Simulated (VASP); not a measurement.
Output of a VASP run:

File OSZICAR:
```
       N       E                     dE             d eps       ncg     rms          rms(c)
DAV:   1    -0.774727873702E+01   -0.77473E+01   -0.41533E+03   568   0.918E+02
DAV:   2    -0.294469238044E+02   -0.21700E+02   -0.20683E+02   912   0.126E+02
DAV:   3    -0.297322822040E+02   -0.28536E+00   -0.27850E+00   688   0.142E+01
DAV:   4    -0.297336202923E+02   -0.13381E-02   -0.13381E-02   872   0.952E-01
DAV:   5    -0.297336213861E+02   -0.10938E-05   -0.10938E-05   672   0.139E-02    0.552E+00
DAV:   6    -0.208352049340E+02    0.88984E+01   -0.75067E+00   672   0.174E+01    0.180E+00
DAV:   7    -0.216630364440E+02   -0.82783E+00   -0.96766E-01   560   0.860E+00    0.189E+00
DAV:   8    -0.216023261041E+02    0.60710E-01   -0.91251E-01   672   0.727E+00    0.892E-01
DAV:   9    -0.216128511488E+02   -0.10525E-01   -0.21411E-01   560   0.514E+00    0.276E-01
DAV:  10    -0.217207984975E+02   -0.10795E+00   -0.19618E-01   560   0.477E+00    0.260E-01
DAV:  11    -0.217243356987E+02   -0.35372E-02   -0.69168E-03   592   0.950E-01    0.207E-01
DAV:  12    -0.217272641221E+02   -0.29284E-02   -0.15180E-03   592   0.367E-01    0.152E-01
DAV:  13    -0.217293629554E+02   -0.20988E-02   -0.35898E-03   560   0.536E-01    0.350E-02
DAV:  14    -0.217294945935E+02   -0.13164E-03   -0.98694E-05   632   0.118E-01    0.145E-02
DAV:  15    -0.217294637999E+02    0.30794E-04   -0.18310E-05   624   0.317E-02    0.802E-03
DAV:  16    -0.217294780691E+02   -0.14269E-04   -0.12002E-06   656   0.169E-02    0.326E-03
DAV:  17    -0.217294691142E+02    0.89549E-05   -0.12348E-05   560   0.470E-02    0.308E-03
DAV:  18    -0.217294832957E+02   -0.14182E-04   -0.39427E-07   816   0.790E-03    0.181E-03
DAV:  19    -0.217294816941E+02    0.16016E-05   -0.54432E-08   504   0.283E-03    0.515E-04
DAV:  20    -0.217294869884E+02   -0.52943E-05   -0.48170E-08   328   0.231E-03    0.173E-04
DAV:  21    -0.217294845472E+02    0.24412E-05   -0.11175E-08   312   0.126E-03    0.118E-04
DAV:  22    -0.217294852251E+02   -0.67791E-06   -0.14333E-09   296   0.419E-04    0.465E-05
DAV:  23    -0.217294851526E+02    0.72470E-07   -0.64721E-10   304   0.319E-04
   1 F= -.21729485E+02 E0= -.21729485E+02  d E =-.157156E-19
```

### OUTCAR
```
------------------------ aborting loop because EDIFF is reached ----------------------------------------
  FORCE on cell =-STRESS in cart. coord.  units (eV):
  Direction    XX          YY          ZZ          XY          YZ          ZX
  --------------------------------------------------------------------------------------
  Total       -0.0545721     -0.0545721     -0.0545721      0.0000000      0.0000000      0.0000000
  in kB       -4.3693438     -4.3693438     -4.3693438      0.0000000      0.0000000      0.0000000
  external PRESSURE =      -4.3693438 kB  Pullay stress =       0.0000000 kB
  volume of cell :       20.01
      direct lattice vectors                 reciprocal lattice vectors
     0.000000000  2.154823199  2.154823199    -0.232037598  0.232037598  0.232037598
     2.154823199  0.000000000  2.154823199     0.232037598 -0.232037598  0.232037598
     2.154823199  2.154823199  0.000000000     0.232037598  0.232037598 -0.232037598
 POSITION                                       TOTAL-FORCE (eV/Angst)
 -----------------------------------------------------------------------------------
      1.07741      1.07741      1.07741         0.000000      0.000000      0.000000
      3.23223      3.23223      3.23223        -0.000000     -0.000000     -0.000000
      0.00000      0.00000      0.00000        -0.000000     -0.000000     -0.000000
 -----------------------------------------------------------------------------------
    total drift:                               -0.000000     -0.000000      0.000000
  FREE ENERGIE OF THE ION-ELECTRON SYSTEM (eV)
  ---------------------------------------------------
  free  energy   TOTEN  =       -21.7294851526 eV

  energy  without entropy=      -21.7294851526  energy(sigma->0) =      -21.72948515
```
(Selected blocks of OUTCAR.)

File POSCAR:
```
Be2C
1
    0.0000000000     2.1548231991     2.1548231991
    2.1548231991     0.0000000000     2.1548231991
    2.1548231991     2.1548231991     0.0000000000
Be C
2 1
Direct
  0.2500000000   0.2500000000   0.2500000000
  0.7500000000   0.7500000000   0.7500000000
  0.0000000000   0.0000000000   0.0000000000
```

**Question.** Write an INCAR and KPOINTS that could have produced this output.

**Answer.** This is not unique; one that fits is the input of the run itself, MS2 meta-GGA, plane waves, VASP's PBE PAW potentials (set 64).

INCAR:
```
EDIFF = 1E-7
NELM = 100   # most electronic steps
LMIXTAU = .TRUE.
LREAL = .FALSE.
ENCUT = 520   # plane-wave cut-off (eV)
ISIF = 2
LASPH = .TRUE.
ALGO = Normal
SIGMA = 0.05
METAGGA = MS2
PREC = Accurate
LCHARG = .FALSE.
ISMEAR = 0   # Gaussian
LWAVE = .FALSE.
SYSTEM = Be2C
```

KPOINTS:
```
Automatic mesh
0
Gamma
9 9 9
0 0 0
```

POTCAR, in this order: Be C (PBE.64 set). Program: vasp_std.

The compound is Be2C in the antifluorite structure. It was relaxed first.
